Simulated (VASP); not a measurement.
Level of theory: PBE GGA with D3 dispersion (Becke-Johnson damping), VASP's PBE PAW potentials (set 64) (plane waves; VASP).

The input files of a VASP run:

### POSCAR
```
Bi2Se3, 3 layers
1
    4.1400000000     0.0000000000     0.0000000000
   -2.0700000000     3.5853450000     0.0000000000
    0.0000000000     0.0000000000    42.0433070000
Bi Se
6 9
Direct
  0.3333330000   0.6666670000   0.2268380000
  0.0000000000   0.0000000000   0.4539050000
  0.0000000000   0.0000000000   0.3190270000
  0.6666670000   0.3333330000   0.6809730000
  0.6666670000   0.3333330000   0.5460950000
  0.3333330000   0.6666670000   0.7731620000
  0.0000000000   0.0000000000   0.1902800000
  0.6666670000   0.3333330000   0.2729330000
  0.3333330000   0.6666670000   0.3555850000
  0.6666670000   0.3333330000   0.4173470000
  0.3333330000   0.6666670000   0.5000000000
  0.0000000000   0.0000000000   0.5826530000
  0.3333330000   0.6666670000   0.6444150000
  0.0000000000   0.0000000000   0.7270670000
  0.6666670000   0.3333330000   0.8097200000
```

File KPOINTS:
```
Automatic mesh
0
Gamma
12 12 1
0 0 0
```

INCAR:
```
PREC = Normal
ALGO = Normal
LCHARG = .False.
SIGMA = 0.05
LASPH = .True.   ! aspherical one-centre terms
LMAXMIX = 4   ! l cut-off of mixed one-centre charges
SYMPREC = 1E-4
IVDW = 12
ISIF = 4   ! ions and shape, fixed volume
IBRION = 2
NELMIN = 4
EDIFF = 1E-5   ! SCF stop (eV)
EDIFFG = -0.03   ! ionic stop
NELM = 100   ! most electronic steps
LREAL = .False.   ! projection in real space or not
LWAVE = .True.
NSW = 60   ! most ionic steps
ISMEAR = 0
SYSTEM = Bi2Se3, 3 layers
GGA = PE
ENCUT = 400   ! plane-wave cut-off (eV)
```

POTCAR, in this order: Bi_d Se (PBE.64 set). Program: vasp_std.

The run wrote:

### OSZICAR
```
       N       E                     dE             d eps       ncg     rms          rms(c)
DAV:   1     0.138285665490E+04    0.13829E+04   -0.58625E+04  3820   0.131E+03
DAV:   2     0.110099862427E+03   -0.12728E+04   -0.12383E+04  3718   0.367E+02
DAV:   3    -0.542151086907E+02   -0.16431E+03   -0.16059E+03  3976   0.160E+02
DAV:   4    -0.624403959833E+02   -0.82253E+01   -0.81465E+01  3708   0.373E+01
DAV:   5    -0.628957648892E+02   -0.45537E+00   -0.45428E+00  4680   0.786E+00    0.889E+00
DAV:   6    -0.604258344325E+02    0.24699E+01   -0.53270E+00  4050   0.829E+00    0.553E+00
DAV:   7    -0.604567422784E+02   -0.30908E-01   -0.14716E+00  3976   0.341E+00    0.260E+00
DAV:   8    -0.604915822912E+02   -0.34840E-01   -0.21110E-01  4138   0.239E+00    0.886E-01
DAV:   9    -0.604876644076E+02    0.39179E-02   -0.63825E-02  4066   0.189E+00    0.419E-01
DAV:  10    -0.604807844688E+02    0.68799E-02   -0.17637E-02  4016   0.105E+00    0.213E-01
DAV:  11    -0.604817318689E+02   -0.94740E-03   -0.12549E-02  3882   0.479E-01    0.135E-01
DAV:  12    -0.604821713370E+02   -0.43947E-03   -0.38936E-03  4056   0.185E-01    0.876E-02
DAV:  13    -0.604822334555E+02   -0.62118E-04   -0.11059E-04  3578   0.152E-01    0.384E-02
DAV:  14    -0.604823303460E+02   -0.96891E-04   -0.34096E-04  3322   0.682E-02    0.183E-02
DAV:  15    -0.604823467372E+02   -0.16391E-04   -0.73575E-05  3624   0.288E-02    0.191E-02
DAV:  16    -0.604823495084E+02   -0.27711E-05   -0.33974E-06  1964   0.836E-03
   1 F= -.66077060E+02 E0= -.66077060E+02  d E =-.660771E+02
       N       E                     dE             d eps       ncg     rms          rms(c)
DAV:   1    -0.604831370573E+02   -0.79032E-03   -0.84248E+00  3552   0.856E+00    0.473E-01
DAV:   2    -0.605088444315E+02   -0.25707E-01   -0.30218E-01  4568   0.245E+00    0.218E-01
DAV:   3    -0.605088826612E+02   -0.38230E-04   -0.61390E-03  3858   0.317E-01    0.136E-01
DAV:   4    -0.605086703418E+02    0.21232E-03   -0.48101E-04  4336   0.119E-01    0.807E-02
DAV:   5    -0.605085651075E+02    0.10523E-03   -0.41584E-04  3942   0.120E-01    0.371E-02
DAV:   6    -0.605085728374E+02   -0.77299E-05   -0.13706E-04  3792   0.106E-01    0.333E-02
DAV:   7    -0.605085781542E+02   -0.53167E-05   -0.45947E-05  3386   0.444E-02
   2 F= -.66104457E+02 E0= -.66104457E+02  d E =-.273967E-01
       N       E                     dE             d eps       ncg     rms          rms(c)
DAV:   1    -0.605072028823E+02    0.13700E-02   -0.11613E+00  3546   0.316E+00    0.183E-01
DAV:   2    -0.605104812641E+02   -0.32784E-02   -0.39069E-02  4560   0.882E-01    0.810E-02
DAV:   3    -0.605105066017E+02   -0.25338E-04   -0.93672E-04  3982   0.126E-01    0.473E-02
DAV:   4    -0.605104842785E+02    0.22323E-04   -0.66931E-05  3536   0.472E-02    0.279E-02
DAV:   5    -0.605104743367E+02    0.99418E-05   -0.46299E-05  3334   0.535E-02
   3 F= -.66106775E+02 E0= -.66106775E+02  d E =-.297151E-01
       N       E                     dE             d eps       ncg     rms          rms(c)
DAV:   1    -0.605104298238E+02    0.54455E-04   -0.64879E-03  3626   0.242E-01    0.204E-02
DAV:   2    -0.605104497129E+02   -0.19889E-04   -0.24361E-04  4364   0.663E-02    0.128E-02
DAV:   3    -0.605104531827E+02   -0.34698E-05   -0.12753E-05  2418   0.195E-02    0.633E-03
DAV:   4    -0.605104562013E+02   -0.30186E-05   -0.20984E-06  2310   0.218E-02
   4 F= -.66106788E+02 E0= -.66106788E+02  d E =-.297278E-01
       N       E                     dE             d eps       ncg     rms          rms(c)
DAV:   1    -0.605108524144E+02   -0.39923E-03   -0.69035E-02  3436   0.798E-01    0.633E-02
DAV:   2    -0.605110808260E+02   -0.22841E-03   -0.33205E-03  4506   0.295E-01    0.352E-02
DAV:   3    -0.605110714624E+02    0.93635E-05   -0.13047E-04  3742   0.647E-02    0.219E-02
DAV:   4    -0.605110647703E+02    0.66921E-05   -0.12592E-05  2448   0.391E-02
   5 F= -.66107160E+02 E0= -.66107160E+02  d E =-.372322E-03
```

**OUTCAR**
```
------------------------ aborting loop because EDIFF is reached ----------------------------------------
 Edisp (eV)   -5.59610
  FORCE on cell =-STRESS in cart. coord.  units (eV):
  Direction    XX          YY          ZZ          XY          YZ          ZX
  --------------------------------------------------------------------------------------
  Total      -0.14765    -0.14765     0.02798    -0.00000    -0.00000     0.00000
  in kB      -0.37906    -0.37906     0.07184    -0.00000    -0.00000     0.00000
  external pressure =       -0.23 kB  Pullay stress =        0.00 kB
  volume of cell :      624.06
      direct lattice vectors                 reciprocal lattice vectors
     4.136546544  0.000000000  0.000000000     0.241747552  0.139573021 -0.000000000
    -2.068273272  3.582354218  0.000000000    -0.000000000  0.279146042 -0.000000000
    -0.000000000  0.000000000 42.113537249    -0.000000000 -0.000000000  0.023745334
 POSITION                                       TOTAL-FORCE (eV/Angst)
 -----------------------------------------------------------------------------------
     -0.00000      2.38824      9.56943         0.000000     -0.000000     -0.010821
     -2.06827      3.58235     19.13380         0.000000     -0.000000     -0.021382
     -0.00000      0.00000     13.41701         0.000000      0.000000      0.027311
      2.06828      1.19412     28.69653        -0.000000     -0.000000     -0.027311
      2.06828      1.19412     22.97974        -0.000000      0.000000      0.021382
     -0.00000      2.38824     32.54410         0.000000      0.000000      0.010821
     -0.00000      0.00000      7.99661         0.000000     -0.000000     -0.010957
      2.06828      1.19412     11.49597         0.000000      0.000000      0.003477
     -0.00000      2.38824     14.99530         0.000000      0.000000      0.024020
      2.06828      1.19412     17.55620         0.000000     -0.000000     -0.019902
     -0.00000      2.38824     21.05677         0.000000     -0.000000      0.000000
     -0.00000      0.00000     24.55734         0.000000      0.000000      0.019902
     -0.00000      2.38824     27.11823        -0.000000     -0.000000     -0.024020
      2.06827      3.58235     30.61757         0.000000     -0.000000     -0.003477
      2.06828      1.19412     34.11693        -0.000000      0.000000      0.010957
 -----------------------------------------------------------------------------------
    total drift:                               -0.000011      0.000010     -0.003932
  FREE ENERGIE OF THE ION-ELECTRON SYSTEM (eV)
  ---------------------------------------------------
  free  energy   TOTEN  =       -66.1071603612 eV

  energy  without entropy=      -66.1071603611  energy(sigma->0) =      -66.10716036

 reached required accuracy - stopping structural energy minimisation
```
(Selected blocks of OUTCAR.)

CONTCAR:
```
Bi2Se3, 3 layers
   1.00000000000000
     4.1365465442063263    0.0000000000000000    0.0000000000000000
    -2.0682732721031631    3.5823542182174504    0.0000000000000000
    -0.0000000000000000    0.0000000000000001   42.1135372490583819
  Bi              Se
     6     9
Direct
     0.3333330000000032    0.6666669999999968    0.2272294161676410
     0.0000000000000000    1.0000000000000000    0.4543384005014565
     0.0000000000000000    0.0000000000000000    0.3185912798339237
     0.6666669999999968    0.3333330000000032    0.6814087201660763
     0.6666669999999968    0.3333330000000032    0.5456615994985435
     0.3333330000000032    0.6666669999999968    0.7727705838323590
     0.0000000000000000    0.0000000000000000    0.1898820857320449
     0.6666669999999968    0.3333330000000032    0.2729755684940069
     0.3333330000000032    0.6666669999999968    0.3560685173765729
     0.6666669999999968    0.3333330000000032    0.4168777808125509
     0.3333330000000032    0.6666669999999968    0.5000000000000000
     0.0000000000000000    0.0000000000000000    0.5831222191874490
     0.3333330000000032    0.6666669999999968    0.6439314826234273
     1.0000000000000000    1.0000000000000000    0.7270244315059931
     0.6666669999999968    0.3333330000000032    0.8101179142679552
```

The cell is a sheet with vacuum, built from Bi2Se3 (tetradymite).
